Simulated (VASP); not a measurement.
# CoP (Fm-3m) in VASP: notebook

One crystal, CoP, is run at these levels: PBE; tasks: optical spectrum, density of states, electric field gradients.

Everything below comes from runs of VASP 6.6.1. Logs are shortened: lines on timing, memory, paths and dates and some standing lists are left out, and cuts for length are marked.

## Step 1: The structure

Symmetry: Fm-3m, No. 225, cubic system. Conventional cell: a = 4.622 Å, b = 4.622 Å, c = 4.622 Å, α = 90.00°, β = 90.00°, γ = 90.00°. Co (site symmetry m-3m) is surrounded by 6 P at 2.31 Å. Around P (site symmetry m-3m) lie 6 Co at 2.31 Å.

The cell was built by a generator and needn't be a form met in nature.

## Step 2: Optical spectrum, PBE, collinear spin, ferromagnetic start

File INCAR:

```
SYSTEM = CoP
ALGO = Normal
CSHIFT = 0.1
EDIFF = 1E-7
ENCUT = 520
GGA = PE
ISIF = 2
ISMEAR = 0
ISPIN = 2
LASPH = .True.
LCHARG = .False.
LMAXMIX = 4
LOPTICS = .True.
LORBIT = 11
LREAL = .False.
LWAVE = .False.
MAGMOM = 2 0
NBANDS = 39
NEDOS = 1000
NELM = 120
PREC = Accurate
SIGMA = 0.02
```

File KPOINTS:

```
k-points
0
Gamma
  10 10 10
  0 0 0
```

File POSCAR:

```
CoP
1.0
    0.0000000000      2.3107900000      2.3107900000
    2.3107900000      0.0000000000      2.3107900000
    2.3107900000      2.3107900000      0.0000000000
Co P
1 1
Direct
    0.5000000000      0.5000000000      0.5000000000
    0.0000000000      0.0000000000      0.0000000000
```

Potentials or basis: VASP PAW PBE potentials, release 64 (Co, P).

Started as:

```sh
> cat potpaw_PBE.64/Co/POTCAR potpaw_PBE.64/P/POTCAR > POTCAR
> mpirun -np 1 vasp_std > vasp.out
```

OUTCAR:

```text
SYSTEM = CoP
   EDIFF = 1E-7
   ENCUT = 520
   GGA = PE
   ISIF = 2
   ISMEAR = 0
   ISPIN = 2
   LASPH = .True.
   LORBIT = 11
   LREAL = .False.
   NELM = 120
   PREC = Accurate

 ion  position               nearest neighbor table
   1  0.500  0.500  0.500-   2 2.31   2 2.31   2 2.31   2 2.31   2 2.31   2 2.31
   2  0.000  0.000  0.000-   1 2.31   1 2.31   1 2.31   1 2.31   1 2.31   1 2.31

  LATTYP: Found a face centered cubic cell.
 ALAT       =     4.6215800000

  Lattice vectors:

 A1 = (   0.0000000000,   2.3107900000,   2.3107900000)
 A2 = (   2.3107900000,   0.0000000000,   2.3107900000)
 A3 = (   2.3107900000,   2.3107900000,   0.0000000000)

Analysis of symmetry for initial positions (statically):
=====================================================================
 Subroutine PRICEL returns:
 Original cell was already a primitive cell.

 Routine SETGRP: Setting up the symmetry group for a
 face centered cubic supercell.

 Subroutine GETGRP returns: Found 48 space group operations
 (whereof 48 operations were pure point group operations)
 out of a pool of 48 trial point group operations.

The static configuration has the point symmetry O_h .

Analysis of symmetry for dynamics (positions and initial velocities):
=====================================================================
 Subroutine PRICEL returns:
 Original cell was already a primitive cell.

 Routine SETGRP: Setting up the symmetry group for a
 face centered cubic supercell.

 Subroutine GETGRP returns: Found 48 space group operations
 (whereof 48 operations were pure point group operations)
 out of a pool of 48 trial point group operations.

The dynamic configuration has the point symmetry O_h .

Analysis of structural, dynamic, and magnetic symmetry:
=====================================================================
 Subroutine PRICEL returns:
 Original cell was already a primitive cell.

 Routine SETGRP: Setting up the symmetry group for a
 face centered cubic supercell.

 Subroutine GETGRP returns: Found 48 space group operations
 (whereof 48 operations were pure point group operations)
 out of a pool of 48 trial point group operations.

The overall configuration has the point symmetry O_h .

 Subroutine INISYM returns: Found 48 space group operations
 (whereof 48 operations are pure point group operations),
 and found     1 'primitive' translations

----------------------------------------------------------------------------------------

                                     Primitive cell

  volume of cell :      24.6781

  direct lattice vectors                    reciprocal lattice vectors
     0.000000000  2.310790000  2.310790000    -0.216376218  0.216376218  0.216376218
     2.310790000  0.000000000  2.310790000     0.216376218 -0.216376218  0.216376218
     2.310790000  2.310790000  0.000000000     0.216376218  0.216376218 -0.216376218

  length of vectors
     3.267950558  3.267950558  3.267950558     0.374774603  0.374774603  0.374774603

  position of ions in fractional coordinates (direct lattice)
     0.500000000  0.500000000  0.500000000
     0.000000000  0.000000000  0.000000000

  ion indices of the primitive-cell ions
   primitive index   ion index
                 1           1
                 2           2

----------------------------------------------------------------------------------------

[... 115 lines left out ...]

  energy without entropy =      -12.53874654  energy(sigma->0) =      -12.53897946

 E-fermi :  10.0528     XC(G=0): -12.3200

 val. band max:       10.0442978163   @ k =  -0.3000   0.3000   0.0000
 cond. band min:      10.0555185945   @ k =  -0.4000   0.4000   0.1000
 fundamental gap:      0.0112207782
 Fermi energy:        10.0528130455

 spin component 1

 k-point     1 :       0.0000    0.0000    0.0000
  band No.  band energies     occupation
      1      -4.1320      1.00000
      2       8.0463      1.00000
      3       8.0463      1.00000
      4       8.0463      1.00000
      5       8.0699      1.00000
      6       8.0699      1.00000
[... 517 lines left out ...]
     18      33.1851      0.00000
     19      34.0039      0.00000

 [... further k-points ...]

 spin component 2

 k-point     1 :       0.0000    0.0000    0.0000
  band No.  band energies     occupation
      1      -4.1258      1.00000
      2       8.0655      1.00000
      3       8.0655      1.00000
      4       8.0655      1.00000
      5       8.1129      1.00000
      6       8.1130      1.00000
[... 517 lines left out ...]
     18      33.1917      0.00000
     19      34.0099      0.00000

 [... further k-points ...]

 [bands above 19 left out]

------------------------ aborting loop because EDIFF is reached ----------------------------------------

  FORCE on cell =-STRESS in cart. coord.  units (eV):
  Direction    XX          YY          ZZ          XY          YZ          ZX
  --------------------------------------------------------------------------------------
  -------------------------------------------------------------------------------------
  Total       -0.0297320     -0.0297320     -0.0297320      0.0000000      0.0000000     -0.0000000
  in kB       -1.9302925     -1.9302925     -1.9302925      0.0000000      0.0000000     -0.0000000
  external PRESSURE =      -1.9302925 kB  Pullay stress =       0.0000000 kB

 VOLUME and BASIS-vectors are now :
 -----------------------------------------------------------------------------
  energy-cutoff  :      520.00
  volume of cell :       24.68
      direct lattice vectors                 reciprocal lattice vectors
     0.000000000  2.310790000  2.310790000    -0.216376218  0.216376218  0.216376218
     2.310790000  0.000000000  2.310790000     0.216376218 -0.216376218  0.216376218
     2.310790000  2.310790000  0.000000000     0.216376218  0.216376218 -0.216376218

 POSITION                                       TOTAL-FORCE (eV/Angst)
 -----------------------------------------------------------------------------------
      2.31079      2.31079      2.31079         0.000000      0.000000     -0.000000
      0.00000      0.00000      0.00000        -0.000000     -0.000000      0.000000
 -----------------------------------------------------------------------------------
    total drift:                                0.000000     -0.000000      0.000000

  FREE ENERGIE OF THE ION-ELECTRON SYSTEM (eV)
  ---------------------------------------------------
  free  energy   TOTEN  =       -12.5392123811 eV

  energy  without entropy=      -12.5387465436  energy(sigma->0) =      -12.53897946

 electrical conductivity sigma (Mega S m-1) (frequency dependency in vasprun.xml)
  --------------------------------------------------------------------------------------
       0.227       0.000       0.000
       0.000       0.227      -0.000
       0.000      -0.000       0.227

  frequency dependent IMAGINARY DIELECTRIC FUNCTION (independent particle, no local field effects) density-density
     E(ev)      X         Y         Z        XY        YZ        ZX
  --------------------------------------------------------------------------------------------------------------
     0.00000     0.00000     0.00000     0.00000     0.00000     0.00000     0.00000
     0.87984    33.45128    33.45128    33.45128    -0.00000    -0.00000    -0.00000
     1.75967    16.60965    16.60965    16.60965    -0.00000    -0.00000    -0.00000
     2.63951    10.85004    10.85004    10.85004    -0.00000    -0.00000    -0.00000
     3.51935    16.28665    16.28665    16.28665    -0.00000    -0.00000     0.00000
     4.39919     8.54061     8.54061     8.54061    -0.00000    -0.00000    -0.00000
[... 92 lines left out ...]
    86.22407     0.00020     0.00020     0.00020    -0.00000    -0.00000    -0.00000
    87.10390     0.00020     0.00020     0.00020    -0.00000    -0.00000    -0.00000

  frequency dependent      REAL DIELECTRIC FUNCTION (independent particle, no local field effects) density-density
     E(ev)        X           Y           Z          XY          YZ          ZX
  --------------------------------------------------------------------------------------------------------------
     0.00000   173.88015   173.88015   173.88015    -0.00000    -0.00000     0.00000
     0.87984     3.08911     3.08911     3.08911     0.00000    -0.00000    -0.00000
     1.75967     0.43101     0.43101     0.43101     0.00000     0.00000    -0.00000
     2.63951     3.54183     3.54183     3.54183     0.00000    -0.00000     0.00000
     3.51935    -1.55401    -1.55401    -1.55401     0.00000     0.00000    -0.00000
     4.39919     1.20413     1.20413     1.20413     0.00000     0.00000     0.00000
[... 92 lines left out ...]
    86.22407     0.92148     0.92148     0.92148     0.00000     0.00000     0.00000
    87.10390     0.92324     0.92324     0.92324     0.00000     0.00000     0.00000

  frequency dependent IMAGINARY DIELECTRIC FUNCTION (independent particle, no local field effects) current-current
     E(ev)      X         Y         Z        XY        YZ        ZX
  --------------------------------------------------------------------------------------------------------------
     0.00000   399.08309   399.08309   399.08309    -0.00000    -0.00000     0.00000
     0.87984    33.93260    33.93260    33.93260     0.00000     0.00000     0.00000
     1.75967    16.49756    16.49756    16.49756     0.00000    -0.00000     0.00000
     2.63951    11.00509    11.00509    11.00509    -0.00000    -0.00000     0.00000
     3.51935    16.11070    16.11070    16.11070    -0.00000    -0.00000    -0.00000
     4.39919     8.55140     8.55140     8.55140    -0.00000    -0.00000    -0.00000
[... 92 lines left out ...]
    86.22407     0.00002     0.00002     0.00002     0.00000     0.00000    -0.00000
    87.10390     0.00002     0.00002     0.00002     0.00000     0.00000    -0.00000

  frequency dependent      REAL DIELECTRIC FUNCTION (independent particle, no local field effects) current-current
     E(ev)        X           Y           Z          XY          YZ          ZX
  --------------------------------------------------------------------------------------------------------------
     0.00000    97.56676    97.56676    97.56676    -0.00000    -0.00000     0.00000
     0.87984    -2.91124    -2.91124    -2.91124     0.00000     0.00000    -0.00000
     1.75967    -1.03310    -1.03310    -1.03310    -0.00000     0.00000    -0.00000
     2.63951     2.94601     2.94601     2.94601    -0.00000     0.00000    -0.00000
     3.51935    -2.39429    -2.39429    -2.39429     0.00000     0.00000    -0.00000
     4.39919     0.89475     0.89475     0.89475    -0.00000    -0.00000     0.00000
[... 92 lines left out ...]
    86.22407     0.92164     0.92164     0.92164    -0.00000     0.00000    -0.00000
    87.10390     0.92340     0.92340     0.92340    -0.00000     0.00000    -0.00000

 total charge

# of ion       s       p       d       tot
------------------------------------------
    1        0.466   0.474   7.512   8.453
    2        1.037   1.417   0.000   2.454
--------------------------------------------------
tot          1.504   1.891   7.512  10.907

 magnetization (x)

# of ion       s       p       d       tot
------------------------------------------
    1        0.003   0.002   0.029   0.034
    2        0.000   0.001   0.000   0.001
--------------------------------------------------
tot          0.003   0.003   0.029   0.035
```

Run time: 40 s. Hardware: 1 thread of Intel Xeon Platinum 8488C (Sapphire Rapids), shared host; peak memory 0.23 GiB.

What came out:

| Quantity | Value |
| --- | --- |
| Free energy | -12.5392 eV |
| Pressure | -0.2 GPa |
| Band gap on the k mesh | none (metal or under the smearing width) |
| Net moment | 0.04 μB per cell |
| Site moments | Co +0.03; P +0.00 μB |
| Valence electrons inside the program's atomic spheres | Co 8.45; P 2.45 |

Levels at points of the mesh, in eV from the Fermi level:
Spin up:
| k point | band 5 | band 6 | band 7 | band 8 | band 9 | band 10 |
| --- | --- | --- | --- | --- | --- | --- |
| (0.00, 0.00, 0.00) | -1.98 | -1.98 | 1.55 | 1.55 | 1.55 | 9.75 |
| (0.50, 0.00, 0.00) | -0.98 | -0.98 | -0.41 | 4.50 | 4.50 | 5.47 |
| (0.50, 0.50, 0.00) | -1.77 | -1.52 | -0.73 | -0.73 | 0.03 | 3.49 |
Spin down:
```
           k point  band 5  band 6  band 7  band 8  band 9  band 10
(0.00, 0.00, 0.00)   -1.94   -1.94    1.56    1.56    1.56     9.75
(0.50, 0.00, 0.00)   -0.96   -0.96   -0.39    4.53    4.53     5.47
(0.50, 0.50, 0.00)   -1.76   -1.48   -0.71   -0.71    0.07     3.51
```

Dielectric function (mean over the directions given):
| energy (eV) | real part | imaginary part |
| --- | --- | --- |
| 0.26 | 144.72 | 137.80 |
| 0.88 | 3.09 | 33.45 |
| 1.58 | -0.41 | 21.29 |
| 2.29 | 5.01 | 12.97 |
| 2.90 | 8.62 | 14.00 |
| 3.61 | -1.97 | 13.60 |
| 4.31 | 0.18 | 8.32 |
| 5.02 | 1.72 | 10.31 |
| 5.63 | -0.19 | 10.72 |
| 6.33 | -1.88 | 6.53 |
| 7.04 | -2.00 | 5.43 |
| 7.65 | -0.86 | 4.13 |
| 8.36 | -0.49 | 2.65 |
| 9.06 | 1.13 | 4.48 |
| 9.77 | -0.29 | 5.90 |
| 10.38 | -0.49 | 3.99 |
| 11.09 | -2.08 | 4.29 |
| 11.79 | -2.72 | 3.33 |
| 12.49 | -0.90 | 2.01 |
| 13.11 | -1.60 | 2.65 |
| 13.81 | -1.94 | 1.47 |
| 14.52 | -1.16 | 1.02 |
| 15.13 | -0.60 | 1.11 |
| 15.84 | -1.07 | 1.17 |
| 16.54 | -0.82 | 0.77 |
| 17.24 | -0.73 | 0.49 |
| 17.86 | -0.47 | 0.50 |
| 18.56 | -0.31 | 0.47 |
| 19.27 | -0.18 | 0.43 |
| 19.97 | -0.16 | 0.35 |

Caveat: the starting moments collapsed, and a magnetic state may lie lower; spectra need much finer meshes, so this one isn't converged; independent-particle spectra lack excitons; the intraband (Drude) part of a metal's response may be missing.

(Continued in part 2 of 2.)
